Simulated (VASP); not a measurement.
Method: revPBE GGA, VASP's PBE PAW potentials (set 64) (plane waves; VASP).

VASP input:

### KPOINTS
```
k-points along high-symmetry lines
10
Line-mode
Reciprocal
  0.000000   0.000000   0.000000 ! GAMMA
  0.000000   0.500000   0.000000 ! M

  0.000000   0.500000   0.000000 ! M
 -0.333333   0.666667   0.000000 ! K

 -0.333333   0.666667   0.000000 ! K
  0.000000   0.000000   0.000000 ! GAMMA

  0.000000   0.000000   0.000000 ! GAMMA
  0.000000   0.000000   0.500000 ! A

  0.000000   0.000000   0.500000 ! A
  0.000000   0.500000   0.500000 ! L

  0.000000   0.500000   0.500000 ! L
 -0.333333   0.666667   0.500000 ! H

 -0.333333   0.666667   0.500000 ! H
  0.000000   0.000000   0.500000 ! A

  0.000000   0.500000   0.500000 ! L
  0.000000   0.500000   0.000000 ! M

 -0.333333   0.666667   0.500000 ! H
 -0.333333   0.666667   0.000000 ! K
```

INCAR:
```
SYSTEM = Er
PREC = Accurate; ENCUT = 520; LREAL = .FALSE.
LASPH = .TRUE.; ICHARG = 11
EDIFF = 1E-7; NELM = 100; ALGO = Normal
LMAXMIX = 6
ISMEAR = 0; SIGMA = 0.05
GGA = RE
LWAVE = .FALSE.; LCHARG = .FALSE.; LORBIT = 11
```

### POSCAR
```
Er
1
    1.8073199861    -3.1303695838     0.0000000000
    1.8073199861     3.1303695838     0.0000000000
    0.0000000000     0.0000000000     5.6099950815
Er
2
Direct
  0.3333330000   0.6666670000   0.2500000000
  0.6666670000   0.3333330000   0.7500000000
```

POTCAR, in this order: Er_3 (PBE.64 set). Program: vasp_std. Read from the step before: CHGCAR.

What VASP printed:

### OSZICAR
```
       N       E                     dE             d eps       ncg     rms          rms(c)
DAV:   1     0.469708996954E+02    0.46971E+02   -0.87580E+03  4048   0.136E+03
DAV:   2    -0.597794517535E+01   -0.52949E+02   -0.51358E+02  3928   0.527E+02
DAV:   3    -0.858081528346E+01   -0.26029E+01   -0.24378E+01  4197   0.590E+01
DAV:   4    -0.870317906411E+01   -0.12236E+00   -0.12026E+00  4257   0.110E+01
DAV:   5    -0.870890271163E+01   -0.57236E-02   -0.56627E-02  4095   0.197E+00
DAV:   6    -0.870909726655E+01   -0.19455E-03   -0.19421E-03  3971   0.394E-01
DAV:   7    -0.870910980985E+01   -0.12543E-04   -0.12539E-04  4190   0.954E-02
DAV:   8    -0.870911061839E+01   -0.80854E-06   -0.80812E-06  3478   0.219E-02
DAV:   9    -0.870911068872E+01   -0.70335E-07   -0.70620E-07  2803   0.661E-03
   1 F= -.87091107E+01 E0= -.87067269E+01  d E =-.476749E-02
```

### OUTCAR
```
 val. band max:        2.9703520425   @ k =   0.0000   0.5000   0.3889

 cond. band min:       2.9931201184   @ k =   0.0000   0.3333   0.0000



 k-point     1 :       0.0000    0.0000    0.0000
  band No.  band energies     occupation
      1     -22.1643      2.00000
      2     -21.7200      2.00000
      3     -21.7200      2.00000
      4     -21.6288      2.00000
      5     -21.6288      2.00000
      6     -21.5859      2.00000
      7      -2.4996      2.00000
      8       0.7458      2.00000
      9       3.8357      0.00000
     10       4.8424      0.00000
     11       4.8434      0.00000
     12       5.2994      0.00000
     13       5.5525      0.00000

 k-point     2 :       0.0000    0.0556    0.0000
  band No.  band energies     occupation
      1     -22.1591      2.00000
      2     -21.7301      2.00000
      3     -21.7236      2.00000
      4     -21.6396      2.00000
      5     -21.6300      2.00000
      6     -21.5885      2.00000
      7      -2.4293      2.00000
      8       0.8152      2.00000
      9       3.7670      0.00000
     10       4.6373      0.00000
     11       4.9097      0.00000
     12       5.4336      0.00000
     13       5.5776      0.00000

 k-point     3 :       0.0000    0.1111    0.0000
  band No.  band energies     occupation
      1     -22.1437      2.00000
      2     -21.7592      2.00000
      3     -21.7337      2.00000
      4     -21.6705      2.00000
      5     -21.6338      2.00000
      6     -21.5964      2.00000
      7      -2.2220      2.00000
      8       1.0153      2.00000
      9       3.5770      0.00000
     10       4.2565      0.00000
     11       5.1090      0.00000
     12       5.2158      0.00000
     13       5.6474      0.00000

 k-point     4 :       0.0000    0.1667    0.0000
  band No.  band energies     occupation
      1     -22.1192      2.00000
      2     -21.8039      2.00000
      3     -21.7489      2.00000
      4     -21.7168      2.00000
...
```

The 4f electrons are frozen in the core of the lanthanide potential, so 4f levels and their magnetism are missing. Er is a metal: the band edges printed above are only levels on either side of the Fermi level along this path, not the edges of a gap. The density is held fixed in this step, so its total energy and stress have no physical meaning.

The compound is Er in the hcp structure. It was relaxed first.
